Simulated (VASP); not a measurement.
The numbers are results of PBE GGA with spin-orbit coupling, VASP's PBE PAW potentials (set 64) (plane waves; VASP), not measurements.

A VASP calculation is set up with these files.

KPOINTS:
```
Automatic mesh
0
Gamma
3 3 3
0 0 0
```

**INCAR**
```
! general
SYSTEM        = SiSe2
PREC          = Accurate
ENCUT         = 300
LREAL         = F
LASPH         = T

! electronic loop
EDIFF         = 1E-6
NELM          = 100
ALGO          = Normal
LMAXMIX       = 4

! smearing
ISMEAR        = -1
SIGMA         = 0.02

! functional
GGA           = PE
GGA_COMPAT    = F

! spin
MAGMOM        = 0.0 0.0 0.0 0.0 0.0 0.0 0.0 0.0 0.0 0.0 0.0 0.0 0.0 0.0 0.0 0.0 0.0 0.0
LSORBIT       = T
LNONCOLLINEAR = T

! ions
ISIF          = 2

! output
LWAVE         = F
LCHARG        = F
LORBIT        = 11
```

POSCAR:
```
SiSe2
1
   -3.3516200000     4.7426150000     2.9469800000
    3.3516200000    -4.7426150000     2.9469800000
    3.3516200000     4.7426150000    -2.9469800000
Si Se
2 4
Direct
  0.7500000000   0.7500000000   0.0000000000
  0.2500000000   0.2500000000   0.0000000000
  0.3736400000   0.6892700000   0.0629100000
  0.6263600000   0.3107300000   0.9370900000
  0.1263600000   0.1892700000   0.3156300000
  0.8736400000   0.8107300000   0.6843700000
```

POTCAR, in this order: Si Se (PBE.64 set). Program: vasp_ncl.

Output

### OUTCAR
```
 ion  position               nearest neighbor table
   1  0.750  0.750  0.000-   5 2.28   4 2.28   6 2.28   3 2.28   2 2.95   2 2.95
   2  0.250  0.250  0.000-   6 2.28   5 2.28   3 2.28   4 2.28   1 2.95   1 2.95
   3  0.374  0.689  0.063-   2 2.28   1 2.28
   4  0.626  0.311  0.937-   1 2.28   2 2.28
   5  0.126  0.189  0.316-   1 2.28   2 2.28
   6  0.874  0.811  0.684-   2 2.28   1 2.28
  LATTYP: Found a body centered orthorhombic cell.
 ALAT       =     5.8939600000
 B/A-ratio  =     1.1373066665
 C/A-ratio  =     1.6093136024
 Subroutine PRICEL returns:
 Original cell was already a primitive cell.
 Subroutine GETGRP returns: Found  8 space group operations
The static configuration has the point symmetry C_2h.
 The point group associated with its full space group is D_2h.
The dynamic configuration has the point symmetry C_2h.
The overall configuration has the point symmetry C_2h.
 Subroutine INISYM returns: Found  8 space group operations
 Subroutine IBZKPT returns following result:
 Found      8 irreducible k-points:

 Following reciprocal coordinates:
            Coordinates               Weight
  0.000000  0.000000  0.000000      1.000000
...
```

File OSZICAR:
```
       N       E                     dE             d eps       ncg     rms          rms(c)
DAV:   1     0.139173463992E+03    0.13917E+03   -0.91664E+03   640   0.840E+02
DAV:   2    -0.154101557425E+02   -0.15458E+03   -0.14980E+03   848   0.181E+02
DAV:   3    -0.277861817039E+02   -0.12376E+02   -0.12273E+02   768   0.585E+01
DAV:   4    -0.280691333033E+02   -0.28295E+00   -0.28205E+00   840   0.959E+00
DAV:   5    -0.280754487654E+02   -0.63155E-02   -0.63127E-02   768   0.143E+00    0.990E+00
DAV:   6    -0.276829195125E+02    0.39253E+00   -0.49309E-01   768   0.328E+00    0.576E+00
DAV:   7    -0.275866701652E+02    0.96249E-01   -0.48710E-01   744   0.332E+00    0.137E+00
DAV:   8    -0.275892667230E+02   -0.25966E-02   -0.29425E-02   776   0.910E-01    0.750E-01
DAV:   9    -0.275892264617E+02    0.40261E-04   -0.64803E-03   744   0.433E-01    0.189E-01
DAV:  10    -0.275894129037E+02   -0.18644E-03   -0.64496E-04   776   0.143E-01    0.786E-02
DAV:  11    -0.275895751333E+02   -0.16223E-03   -0.17480E-04   744   0.818E-02    0.342E-02
DAV:  12    -0.275895962130E+02   -0.21080E-04   -0.17004E-05   824   0.246E-02    0.225E-02
DAV:  13    -0.275895972880E+02   -0.10750E-05   -0.23394E-06   696   0.838E-03    0.126E-02
DAV:  14    -0.275895982708E+02   -0.98279E-06   -0.12367E-06   528   0.670E-03
   1 F= -.27589598E+02 E0= -.27589598E+02  d E =-.174701E-11  mag=     0.0000     0.0000    -0.0000
```

### OUTCAR
```
------------------------ aborting loop because EDIFF is reached ----------------------------------------
  FORCE on cell =-STRESS in cart. coord.  units (eV):
  Direction    XX          YY          ZZ          XY          YZ          ZX
  --------------------------------------------------------------------------------------
  Total        1.6916992      1.7824293      2.0780189     -0.0000000      0.0000000      0.0000000
  in kB       14.4651821     15.2409863     17.7684793     -0.0000000      0.0000000      0.0000000
  external PRESSURE =      15.8248826 kB  Pullay stress =       0.0000000 kB
  volume of cell :      187.37
      direct lattice vectors                 reciprocal lattice vectors
    -3.351620000  4.742615000  2.946980000     0.000000000  0.105427069  0.169665217
     3.351620000 -4.742615000  2.946980000     0.149181590  0.000000000  0.169665217
     3.351620000  4.742615000 -2.946980000     0.149181590  0.105427069  0.000000000
  FREE ENERGIE OF THE ION-ELECTRON SYSTEM (eV)
  ---------------------------------------------------
  free  energy   TOTEN  =       -27.5895982708 eV

  energy  without entropy=      -27.5895982708  energy(sigma->0) =      -27.58959827

 total charge

# of ion       s       p       d       tot
------------------------------------------
    1        0.726   0.835   0.000   1.561
    2        0.726   0.835   0.000   1.561
    3        1.473   2.375   0.043   3.891
    4        1.473   2.375   0.043   3.891
    5        1.473   2.375   0.043   3.891
    6        1.473   2.375   0.043   3.891
--------------------------------------------------
tot          7.345  11.170   0.172  18.687

 magnetization (x)

# of ion       s       p       d       tot
------------------------------------------
    1        0.000   0.000   0.000   0.000
    2        0.000   0.000   0.000   0.000
    3       -0.000   0.000   0.000   0.000
    4       -0.000   0.000   0.000   0.000
    5       -0.000  -0.000   0.000  -0.000
    6       -0.000  -0.000   0.000  -0.000
--------------------------------------------------
tot         -0.000  -0.000   0.000  -0.000

 magnetization (y)

# of ion       s       p       d       tot
------------------------------------------
    1        0.000   0.000   0.000   0.000
    2        0.000   0.000   0.000   0.000
    3        0.000   0.000  -0.000   0.000
    4        0.000   0.000  -0.000   0.000
    5        0.000  -0.000   0.000   0.000
    6        0.000  -0.000   0.000   0.000
--------------------------------------------------
tot          0.000   0.000   0.000   0.000

 magnetization (z)

# of ion       s       p       d       tot
------------------------------------------
    1        0.000   0.000   0.000   0.000
    2        0.000   0.000   0.000   0.000
    3       -0.000  -0.000  -0.000  -0.000
    4       -0.000  -0.000  -0.000  -0.000
    5        0.000   0.000   0.000   0.000
    6        0.000   0.000   0.000   0.000
--------------------------------------------------
tot         -0.000   0.000   0.000   0.000

 Ion:    1  E_soc:     -0.0005701

 Ion:    2  E_soc:     -0.0005701

 Ion:    3  E_soc:     -0.0379295

 Ion:    4  E_soc:     -0.0379295

 Ion:    5  E_soc:     -0.0379295

 Ion:    6  E_soc:     -0.0379295
```
(Selected blocks of OUTCAR.)

The structure comes from a computed database's SiSe2 entry; how it stands against other phases isn't given here. The cell was not relaxed at this level. The k-mesh is coarse (spacing up to 0.47 per Å, 2π included), so the numbers may not be converged in it. At the cutoff of 300 eV the stress and pressure also carry a basis-set (Pulay) error, which the printed "Pullay stress" of zero doesn't account for, so they don't tell how far the cell is from equilibrium. The run is one of a series of settings (GGA_COMPAT = .FALSE., LNONCOLLINEAR = .TRUE., LSORBIT = .TRUE., MAGMOM = 0.0 0.0 0.0 0.0 0.0 0.0 0.0 0.0 0.0 0.0 0.0 0.0 0.0 0.0 0.0 0.0 0.0 0.0, program vasp_ncl against the base run), some of them coarse on purpose.
